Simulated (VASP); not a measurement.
VASP runs on Pd$_{2}$SrAs$_{2}$ (space group I4/mmm) share one base input (LDA (Ceperley-Alder, Perdew-Zunger), plane waves, VASP's LDA PAW potentials (set 64)) and change the settings named in each case.

**KPOINTS**
```
Automatic mesh
0
Gamma
7 7 7
0 0 0
```

INCAR:
```
ALGO  =  Normal
EDIFF  =  1E-6
ENCUT  =  300
ISIF  =  2
ISMEAR  =  -1
LASPH  =  T
LCHARG  =  F
LMAXMIX  =  4
LREAL  =  F
LWAVE  =  F
NELM  =  100
PREC  =  Accurate
SIGMA  =  0.05
SYSTEM  =  Sr(AsPd)2
```

### POSCAR
```
Sr(AsPd)2
10.219420
 -0.2133093659   0.2133093659   0.5000000000
  0.2133093659  -0.2133093659   0.5000000000
  0.2133093659   0.2133093659  -0.5000000000
Sr As Pd
1 2 2
Cart
  0.0000000000   0.0000000000   0.0000000000
 -0.0000000000   0.0000000000   0.6237900000
  0.0000000000  -0.0000000000   0.3762100000
 -0.0000000000   0.2133093659   0.2500000000
  0.2133093659   0.0000000000   0.2500000000
```

POTCAR, in this order: Sr_sv As Pd (LDA.64 set). Program: vasp_std.

```
change                                                                                                                                                  E(σ→0) (eV/atom)  pressure (GPa)  −TS (eV)
------------------------------------------------------------------------------------------------------------------------------------------------------  ----------------  --------------  --------
base run                                                                                                                                                         -5.9565           -3.07   -0.0122
GGA = PS, POTCAR Sr_sv As Pd (PBE.64 set)                                                                                                                        -5.5981           -0.22   -0.0120
GGA_COMPAT = .FALSE., LNONCOLLINEAR = .TRUE., LSORBIT = .TRUE., MAGMOM = 0.0 0.0 0.0 0.0 0.0 0.0 0.0 0.0 0.0 0.0 0.0 0.0 0.0 0.0 0.0, program vasp_ncl           -5.9940           -3.05   -0.0122
KPOINTS 1×1×1 Γ-centred mesh                                                                                                                                     -4.8561            3.23   -0.1844
```
 Energies of different potentials or functionals have different zeros. At this cut-off the stress carries a Pulay error, which pulls relaxed volumes low.

The structure comes from a computed database's Pd2SrAs2 entry; how it stands against other phases isn't given here. The cell was not relaxed at this level, and it may have been scaled.
